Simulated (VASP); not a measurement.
These are PBE GGA, VASP's PBE PAW potentials (set 64) (plane waves; VASP) values and carry that method's errors.

The input files of a VASP run:

INCAR:
```
SYSTEM  =  FeGe
PREC  =  Accurate; ENCUT  =  400; LREAL  =  .False.
LASPH  =  .True.
EDIFF  =  1E-6; NELM  =  100; ALGO  =  Normal
LMAXMIX  =  4
ISMEAR  =  0; SIGMA  =  0.05
GGA  =  PE
MAGMOM  =  1.1 -1.1 1.1 -1.1 0.0 0.0 0.0 0.0
ISPIN  =  2
ISIF  =  2
LWAVE  =  .False.; LCHARG  =  .False.; LORBIT  =  11
```

### POSCAR
```
FeGe
4.6573490
  0.9999999484   0.0000000000   0.0000000000
  0.0000000000   0.9999999484   0.0000000000
  0.0000000000   0.0000000000   0.9999999484
Fe Ge
4 4
direct
  0.8651403165   0.6348596835   0.3651403165
  0.3651403165   0.8651403165   0.6348596835
  0.1348596835   0.1348596835   0.1348596835
  0.6348596835   0.3651403165   0.8651403165
  0.1582838162   0.3417161838   0.6582838162
  0.6582838162   0.1582838162   0.3417161838
  0.8417161838   0.8417161838   0.8417161838
  0.3417161838   0.6582838162   0.1582838162
```

File KPOINTS:
```
Automatic mesh
0
Gamma
8 8 8
0 0 0
```

POTCAR, in this order: Fe Ge_d (PBE.64 set). Program: vasp_std.

The resulting files:

### OSZICAR
```
       N       E                     dE             d eps       ncg     rms          rms(c)
DAV:   1     0.902937752882E+03    0.90294E+03   -0.31651E+04 29096   0.393E+03
DAV:   2     0.138874631332E+03   -0.76406E+03   -0.74632E+03 26000   0.907E+02
DAV:   3    -0.414243509177E+02   -0.18030E+03   -0.17244E+03 26280   0.272E+02
DAV:   4    -0.569272337209E+02   -0.15503E+02   -0.15232E+02 33268   0.879E+01
DAV:   5    -0.573507729268E+02   -0.42354E+00   -0.42205E+00 31744   0.176E+01    0.247E+01
DAV:   6    -0.622165731858E+02   -0.48658E+01   -0.13421E+02 33628   0.841E+01    0.295E+01
DAV:   7    -0.516414795512E+02    0.10575E+02   -0.65740E+01 32144   0.629E+01    0.566E+00
DAV:   8    -0.516954639578E+02   -0.53984E-01   -0.36534E+00 28824   0.938E+00    0.281E+00
DAV:   9    -0.516275614836E+02    0.67902E-01   -0.37245E-01 34952   0.505E+00    0.119E+00
DAV:  10    -0.516249539996E+02    0.26075E-02   -0.24159E-02 33580   0.128E+00    0.466E-01
DAV:  11    -0.516245504497E+02    0.40355E-03   -0.91215E-03 41940   0.691E-01    0.242E-01
DAV:  12    -0.516253330187E+02   -0.78257E-03   -0.27865E-03 35612   0.447E-01    0.181E-01
DAV:  13    -0.516266295566E+02   -0.12965E-02   -0.96290E-03 38440   0.707E-01    0.222E-01
DAV:  14    -0.516273784640E+02   -0.74891E-03   -0.66271E-03 35940   0.557E-01    0.167E-01
DAV:  15    -0.516278823720E+02   -0.50391E-03   -0.11578E-02 36432   0.813E-01    0.880E-02
DAV:  16    -0.516280060177E+02   -0.12365E-03   -0.15711E-03 33984   0.264E-01    0.280E-02
DAV:  17    -0.516280345707E+02   -0.28553E-04   -0.14863E-04 23016   0.849E-02    0.118E-02
DAV:  18    -0.516280397678E+02   -0.51971E-05   -0.30058E-05 30364   0.284E-02    0.886E-03
DAV:  19    -0.516280420263E+02   -0.22585E-05   -0.65250E-05 31688   0.553E-02    0.328E-03
DAV:  20    -0.516280423732E+02   -0.34696E-06   -0.56370E-06 21656   0.227E-02
   1 F= -.51628042E+02 E0= -.51626364E+02  d E =-.335634E-02  mag=     0.0000
```

**OUTCAR**
```
------------------------ aborting loop because EDIFF is reached ----------------------------------------
  FORCE on cell =-STRESS in cart. coord.  units (eV):
  Direction    XX          YY          ZZ          XY          YZ          ZX
  --------------------------------------------------------------------------------------
  Total       -0.6708756     -1.1304793     -0.4576374      0.0000000      0.0000000      0.0000000
  in kB      -10.6398698    -17.9290348     -7.2579814      0.0000000      0.0000000      0.0000000
  external PRESSURE =     -11.9422953 kB  Pullay stress =       0.0000000 kB
  volume of cell :      101.02
      direct lattice vectors                 reciprocal lattice vectors
     4.657348760  0.000000000  0.000000000     0.214714433  0.000000000  0.000000000
     0.000000000  4.657348760  0.000000000     0.000000000  0.214714433  0.000000000
     0.000000000  0.000000000  4.657348760     0.000000000  0.000000000  0.214714433
 POSITION                                       TOTAL-FORCE (eV/Angst)
 -----------------------------------------------------------------------------------
      4.02926      2.95676      1.70059         0.147734     -0.055966     -0.031914
      1.70059      4.02926      2.95676         0.147734      0.055966      0.031914
      0.62809      0.62809      0.62809        -0.147734     -0.055966      0.031914
      2.95676      1.70059      4.02926        -0.147734      0.055966     -0.031914
      0.73718      1.59149      3.06586         0.159319     -0.182850      0.192432
      3.06586      0.73718      1.59149         0.159319      0.182850     -0.192432
      3.92017      3.92017      3.92017        -0.159319     -0.182850     -0.192432
      1.59149      3.06586      0.73718        -0.159319      0.182850      0.192432
 -----------------------------------------------------------------------------------
    total drift:                               -0.000005      0.000003     -0.000000
  FREE ENERGIE OF THE ION-ELECTRON SYSTEM (eV)
  ---------------------------------------------------
  free  energy   TOTEN  =       -51.6280423732 eV

  energy  without entropy=      -51.6246860358  energy(sigma->0) =      -51.62636420

 total charge

# of ion       s       p       d       tot
------------------------------------------
    1        0.380   0.506   6.477   7.362
    2        0.380   0.506   6.477   7.362
    3        0.380   0.506   6.477   7.362
    4        0.380   0.506   6.477   7.362
    5        1.115   1.245  10.124  12.485
    6        1.115   1.245  10.124  12.485
    7        1.115   1.245  10.124  12.485
    8        1.115   1.245  10.124  12.485
--------------------------------------------------
tot          5.980   7.004  66.403  79.388

 magnetization (x)

# of ion       s       p       d       tot
------------------------------------------
    1        0.006   0.008   0.724   0.739
    2       -0.006  -0.008  -0.724  -0.739
    3        0.006   0.008   0.724   0.739
    4       -0.006  -0.008  -0.724  -0.739
    5       -0.002   0.007  -0.001   0.004
    6        0.002  -0.007   0.001  -0.004
    7       -0.002   0.007  -0.001   0.004
    8        0.002  -0.007   0.001  -0.004
--------------------------------------------------
tot          0.000   0.000   0.000   0.000
```
(Selected blocks of OUTCAR.)

The compound is FeGe in the B20 structure. The run imposes an antiferromagnetic order (Fe sites 2 and 4 down), which is not the ground state: real B20 FeGe is a long-period helimagnet, locally close to ferromagnetic. The cell and atoms were not relaxed in this antiferromagnetic order, so forces and stress remain.
